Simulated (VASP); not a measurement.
All values below come from PBEsol GGA + U (Dudarev), VASP's PBE PAW potentials (set 64) (plane waves; VASP).

VASP input:

File KPOINTS:
```
Automatic mesh
0
gamma
  8 8 11
```

### INCAR
```
SYSTEM=MnF2
PREC=Accurate; ENCUT=400; LREAL=.FALSE.
LASPH=.TRUE.
EDIFF=1E-6; NELM=100; ALGO=Normal
LMAXMIX=4
ISMEAR=0; SIGMA=0.05
GGA=PS
ISPIN=2
LDAUL=2 -1
LDAUU=3.9 0
LDAUJ=0 0
LDAU=.TRUE.; LDAUTYPE=2
ISIF=2
LWAVE=.FALSE.; LCHARG=.FALSE.; LORBIT=11
```

POSCAR:
```
MnF2
1
    4.8730600000     0.0000000000     0.0000000000
    0.0000000000     4.8730600000     0.0000000000
    0.0000000000     0.0000000000     3.3104300000
Mn F
2 4
Direct
  0.5000000000   0.5000000000   0.5000000000
  0.0000000000   0.0000000000   0.0000000000
  0.6951700000   0.6951700000   0.0000000000
  0.3048300000   0.3048300000   0.0000000000
  0.8048300000   0.1951700000   0.5000000000
  0.1951700000   0.8048300000   0.5000000000
```

POTCAR, in this order: Mn_pv F (PBE.64 set). Program: vasp_std. The INCAR's line for the spin-polarised start is left out here.

The resulting files:

File OUTCAR:
```
 ion  position               nearest neighbor table
   1  0.500  0.500  0.500-   5 2.10   6 2.10   3 2.13   4 2.13   3 2.13   4 2.13
   2  0.000  0.000  0.000-   3 2.10   4 2.10   5 2.13   6 2.13   5 2.13   6 2.13
   3  0.695  0.695  0.000-   2 2.10   1 2.13   1 2.13
   4  0.305  0.305  0.000-   2 2.10   1 2.13   1 2.13
   5  0.805  0.195  0.500-   1 2.10   2 2.13   2 2.13
   6  0.195  0.805  0.500-   1 2.10   2 2.13   2 2.13
  LATTYP: Found a simple tetragonal cell.
 ALAT       =     4.8730600000
 C/A-ratio  =     0.6793329038
 Subroutine PRICEL returns:
 Original cell was already a primitive cell.
 Subroutine GETGRP returns: Found 16 space group operations
The static configuration has the point symmetry D_2h.
 The point group associated with its full space group is D_4h.
The dynamic configuration has the point symmetry D_2h.
The overall configuration has the point symmetry D_2h.
 Subroutine INISYM returns: Found 16 space group operations
 Subroutine IBZKPT returns following result:
 Found     90 irreducible k-points:

 Following reciprocal coordinates:
            Coordinates               Weight
  0.000000  0.000000  0.000000      1.000000
  0.125000  0.000000  0.000000      4.000000
...
```

File OSZICAR:
```
       N       E                     dE             d eps       ncg     rms          rms(c)
DAV:   1     0.611235759956E+03    0.61124E+03   -0.27005E+04 13764   0.142E+03
DAV:   2     0.159507600643E+02   -0.59528E+03   -0.55849E+03 14144   0.446E+02
DAV:   3    -0.374820554877E+02   -0.53433E+02   -0.52912E+02 14136   0.148E+02
DAV:   4    -0.383788588663E+02   -0.89680E+00   -0.89463E+00 14208   0.208E+01
DAV:   5    -0.383900124238E+02   -0.11154E-01   -0.11152E-01 13752   0.244E+00    0.216E+01
DAV:   6    -0.380880540756E+02    0.30196E+00   -0.20161E+01 14256   0.343E+01    0.171E+01
DAV:   7    -0.389676984447E+02   -0.87964E+00   -0.17781E+00 13748   0.122E+01    0.107E+01
DAV:   8    -0.386852762831E+02    0.28242E+00   -0.30078E-01 14060   0.592E+00    0.697E+00
DAV:   9    -0.392043778068E+02   -0.51910E+00   -0.90764E-02 13908   0.359E+00    0.911E-01
DAV:  10    -0.392025226877E+02    0.18551E-02   -0.17481E-02 14328   0.996E-01    0.330E-01
DAV:  11    -0.392025150182E+02    0.76695E-05   -0.37501E-03 14272   0.369E-01    0.859E-02
DAV:  12    -0.392027337431E+02   -0.21872E-03   -0.28586E-04 14180   0.120E-01    0.447E-02
DAV:  13    -0.392027946329E+02   -0.60890E-04   -0.29602E-05 13276   0.400E-02    0.420E-02
DAV:  14    -0.392028019008E+02   -0.72679E-05   -0.18398E-05 12960   0.270E-02    0.170E-02
DAV:  15    -0.392028028965E+02   -0.99570E-06   -0.41481E-06 11728   0.151E-02
   1 F= -.39202803E+02 E0= -.39202803E+02  d E =-.471241E-31  mag=    10.0000
```

OUTCAR:
```
------------------------ aborting loop because EDIFF is reached ----------------------------------------
  FORCE on cell =-STRESS in cart. coord.  units (eV):
  Direction    XX          YY          ZZ          XY          YZ          ZX
  --------------------------------------------------------------------------------------
  Total       -4.4616465     -4.4616465     -4.5134679      0.0000000      0.0000000      0.0000000
  in kB      -90.9322245    -90.9322245    -91.9883882      0.0000000      0.0000000      0.0000000
  external PRESSURE =     -91.2842791 kB  Pullay stress =       0.0000000 kB
  volume of cell :       78.61
      direct lattice vectors                 reciprocal lattice vectors
     4.873060000  0.000000000  0.000000000     0.205209868  0.000000000  0.000000000
     0.000000000  4.873060000  0.000000000     0.000000000  0.205209868  0.000000000
     0.000000000  0.000000000  3.310430000     0.000000000  0.000000000  0.302075561
 POSITION                                       TOTAL-FORCE (eV/Angst)
 -----------------------------------------------------------------------------------
      2.43653      2.43653      1.65522         0.000000      0.000000      0.000000
      0.00000      0.00000      0.00000         0.000000      0.000000      0.000000
      3.38761      3.38761      0.00000        -0.007563     -0.007563      0.000000
      1.48545      1.48545      0.00000         0.007563      0.007563     -0.000000
      3.92198      0.95108      1.65522         0.007563     -0.007563      0.000000
      0.95108      3.92198      1.65522        -0.007563      0.007563      0.000000
 -----------------------------------------------------------------------------------
    total drift:                                0.000000      0.000000     -0.000000
  FREE ENERGIE OF THE ION-ELECTRON SYSTEM (eV)
  ---------------------------------------------------
  free  energy   TOTEN  =       -39.2028028965 eV

  energy  without entropy=      -39.2028028965  energy(sigma->0) =      -39.20280290

 total charge

# of ion       s       p       d       tot
------------------------------------------
    1        0.167   6.152   4.948  11.266
    2        0.167   6.152   4.948  11.266
    3        1.766   4.383   0.000   6.149
    4        1.766   4.383   0.000   6.149
    5        1.766   4.383   0.000   6.149
    6        1.766   4.383   0.000   6.149
--------------------------------------------------
tot          7.399  29.834   9.895  47.129

 magnetization (x)

# of ion       s       p       d       tot
------------------------------------------
    1        0.024   0.022   4.637   4.684
    2        0.024   0.022   4.637   4.684
    3        0.007   0.048   0.000   0.054
    4        0.007   0.048   0.000   0.054
    5        0.007   0.048   0.000   0.054
    6        0.007   0.048   0.000   0.054
--------------------------------------------------
tot          0.074   0.236   9.275   9.585
```
(Selected blocks of OUTCAR.)

At this cut-off the stress carries a Pulay error, which pulls relaxed volumes low.  The run starts with both Mn moments parallel and ends ferromagnetic (10 μB per cell); real rutile MnF2 orders antiferromagnetically, so this is not its magnetic ground state. Other spin orders were not tried in this run.

The structure comes from a computed database's MnF2 entry; how it stands against other phases isn't given here. The cell was not relaxed at this level. The run is one of a series of settings (KPOINTS 8×8×11 Γ-centred mesh against the base run), some of them coarse on purpose.
